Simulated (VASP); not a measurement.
A run of VASP 6.6.1 is set up as follows.

Contents of INCAR:

```
SYSTEM = Ni5C2
PREC     = Accurate       ! precision mode
ENCUT    = 520            ! plane-wave cutoff, eV
EDIFF    = 1E-7           ! SCF threshold, eV
ISMEAR   = -1             ! smearing method
SIGMA    = 0.05           ! smearing width, eV
LREAL    = .False.        ! projectors in reciprocal space
LASPH    = .True.         ! aspherical terms in the spheres
NELM     = 150            ! most SCF steps
ALGO     = Normal         ! electronic algorithm
ISIF     = 2              ! what is computed and relaxed
LWAVE    = .False.        ! write WAVECAR
LCHARG   = .False.        ! write CHGCAR
ISPIN    = 2              ! spin polarisation
MAGMOM   = 1 1 1 1 1 0 0  ! initial moments
LORBIT   = 11             ! projections on sites
LMAXMIX  = 4              ! l up to which the mixer works
GGA      = PE             ! functional
IVDW     = 2              ! dispersion correction
```

Contents of KPOINTS:

```
Automatic mesh
0
Gamma
  12 12 1
  0 0 0
```

POSCAR

```
Ni5C2
1.0
    2.4920000000      0.0000000000      0.0000000000
   -1.2460000000      2.1581353062      0.0000000000
    0.0000000000      0.0000000000     23.8360000000
Ni C
5 2
Direct
    0.0000000000      0.0000000000      0.2726967612
    0.3333333333      0.6666666667      0.3580298708
    0.6666666667      0.3333333333      0.4433629804
    0.0000000000      0.0000000000      0.5286960899
    0.3333333333      0.6666666667      0.6140291995
    0.3333333333      0.6666666667      0.7273032388
    0.6666666667      0.3333333333      0.7273032388
```

Potentials or basis: VASP PAW PBE potentials, release 64 (Ni, C).

The run is started by

```bash
$ cat potpaw_PBE.64/Ni/POTCAR potpaw_PBE.64/C/POTCAR > POTCAR
$ mpirun -np 1 vasp_std > vasp.out
```

Task: What does it give for the net moment?

Result: 3.44 μB per cell.

Task: What does it give for the dispersion energy per atom?

Result: -0.551 eV.

Task: What does it give for the Hirshfeld charges?

Result: Ni -0.01, +0.00, -0.00, +0.01; C -0.01, -0.00 e.

Task: Predict the largest force.

Result: 0.511 eV/Å.

Forces in eV/Å, atoms in the order of the input:
```
Ni   0.000  0.000  0.449
Ni   0.000  0.000  0.104
Ni   0.000  0.000  0.030
Ni   0.000  0.000 -0.064
Ni   0.000  0.000 -0.511
C    0.000  0.000 -0.041
C    0.000  0.000  0.032
```

Caveat: atom-pairwise D2, TS and ULG terms overbind metals.

The VASP run behind this (7 atoms in its input) took 11 min (wall time) on one MPI rank of Intel Xeon Platinum 8488C (Sapphire Rapids). The host was shared, so the time is rough.
